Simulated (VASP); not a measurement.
A 63-atom supercell of CdTe (zinc blende) holds I on the Te site with a neighbouring Cd vacancy in charge state +0. It is relaxed twice, with the total moment held at 1 and at 3 μB. These are PBE GGA, VASP's PBE PAW potentials (set 64) (plane waves; VASP) values and carry that method's errors. Numerical set-up: PREC = Normal, LREAL = Auto, ISYM = 0, EDIFF = 1E-5, 400 eV cut-off, 1×1×1 Γ-centred mesh, Gaussian smearing of 0.050 eV, potentials Cd Te I.

The supercell is sampled at Γ alone, which is coarse: total energies, pressure and levels can be off, energies of defects by several tenths of an eV.

**Question.** Which spin state lies lower, and by how much?

**Answer.** The state with 1 μB lies lower, by 0.60 eV.

The cell is a supercell with a defect, built from CdTe (zinc blende).
